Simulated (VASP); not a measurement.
Calculation: rev-vdW-DF2, VASP's PBE PAW potentials (set 64) (plane waves; VASP 6.6.1).

VASP input:

KPOINTS:
```
k-points along high-symmetry lines
15
Line-mode
Reciprocal
  0.000000   0.000000   0.000000 ! GAMMA
  0.500000  -0.500000   0.500000 ! H

  0.500000  -0.500000   0.500000 ! H
  0.000000  -0.000000   0.500000 ! N

  0.000000  -0.000000   0.500000 ! N
  0.000000   0.000000   0.000000 ! GAMMA

  0.000000   0.000000   0.000000 ! GAMMA
  0.250000   0.250000   0.250000 ! P

  0.250000   0.250000   0.250000 ! P
  0.500000  -0.500000   0.500000 ! H

  0.250000   0.250000   0.250000 ! P
  0.000000  -0.000000   0.500000 ! N
```

File POSCAR:
```
Nb
1
   -1.6448473462     1.6448473462     1.6448473462
    1.6448473462    -1.6448473462     1.6448473462
    1.6448473462     1.6448473462    -1.6448473462
Nb
1
Direct
  0.0000000000   0.0000000000   0.0000000000
```

### INCAR
```
AGGAC=0.0
ALGO=Normal
EDIFF=1E-7
ENCUT=520
GGA=MK
ICHARG=11
ISMEAR=0
LASPH=.TRUE.
LCHARG=.FALSE.
LMAXMIX=4
LORBIT=11
LREAL=.FALSE.
LUSE_VDW=.TRUE.
LWAVE=.FALSE.
NELM=100
PARAM1=0.1234568
PARAM2=0.7114
PREC=Accurate
SIGMA=0.05
SYSTEM=Nb
ZAB_VDW=-1.8867
```

POTCAR, in this order: Nb_sv (PBE.64 set). Program: vasp_std. Read from the step before: CHGCAR.

The resulting files:

File OSZICAR:
```
       N       E                     dE             d eps       ncg     rms          rms(c)
DAV:   1     0.122975720840E+03    0.12298E+03   -0.76944E+03  1816   0.130E+03
DAV:   2    -0.296160189136E+01   -0.12594E+03   -0.12222E+03  1916   0.452E+02
DAV:   3    -0.839783312195E+01   -0.54362E+01   -0.52209E+01  2696   0.801E+01
DAV:   4    -0.865299176668E+01   -0.25516E+00   -0.25052E+00  2322   0.159E+01
DAV:   5    -0.866527093398E+01   -0.12279E-01   -0.12267E-01  2874   0.266E+00
DAV:   6    -0.866542293018E+01   -0.15200E-03   -0.15197E-03  2328   0.292E-01
DAV:   7    -0.866542585626E+01   -0.29261E-05   -0.29252E-05  2768   0.378E-02
DAV:   8    -0.866542593888E+01   -0.82621E-07   -0.82368E-07  2230   0.461E-03
   1 F= -.86654259E+01 E0= -.86625005E+01  d E =-.585082E-02
```

File OUTCAR:
```
 val. band max:       11.6064701058   @ k =   0.0000   0.0000   0.0000

 cond. band min:      11.6343659597   @ k =   0.1429   0.1429   0.3571



 k-point     1 :       0.0000    0.0000    0.0000
  band No.  band energies     occupation
      1     -43.0499      2.00000
      2     -18.3404      2.00000
      3     -18.3404      2.00000
      4     -18.3404      2.00000
      5       5.3319      2.00000
      6      11.6065      1.20935
      7      11.6065      1.20934
      8      11.6065      1.20934
      9      14.5589      0.00000
     10      14.5589      0.00000

 k-point     2 :       0.0357   -0.0357    0.0357
  band No.  band energies     occupation
      1     -43.0436      2.00000
      2     -18.3674      2.00000
      3     -18.3521      2.00000
      4     -18.3521      2.00000
      5       5.4397      2.00000
      6      11.5943      1.45848
      7      11.5943      1.45847
      8      11.6544      0.27517
      9      14.3930      0.00000
     10      14.6140      0.00000

 k-point     3 :       0.0714   -0.0714    0.0714
  band No.  band energies     occupation
      1     -43.0251      2.00000
      2     -18.4441      2.00000
      3     -18.3864      2.00000
      4     -18.3864      2.00000
      5       5.7544      2.00000
      6      11.5679      1.82520
      7      11.5679      1.82520
      8      11.7975      0.00000
      9      13.9343      0.00000
     10      14.7742      0.00000

 k-point     4 :       0.1071   -0.1071    0.1071
  band No.  band energies     occupation
      1     -42.9956      2.00000
      2     -18.5598      2.00000
      3     -18.4420      2.00000
      4     -18.4420      2.00000
      5       6.2489      2.00000
      6      11.5534      1.92268
      7      11.5534      1.92268
      8      12.0334      0.00000
      9      13.2726      0.00000
     10      15.0201      0.00000

 k-point     5 :       0.1429   -0.1429    0.1429
  band No.  band energies     occupation
...
```

The density is held fixed in this step, so its total energy and stress have no physical meaning. The occupations, and with them the printed band edges, come from filling the k-points of the path alone, not a mesh over the whole zone. Nb is a metal, so the space between these edges is no band gap.

The compound is Nb in the bcc structure. It was relaxed first.
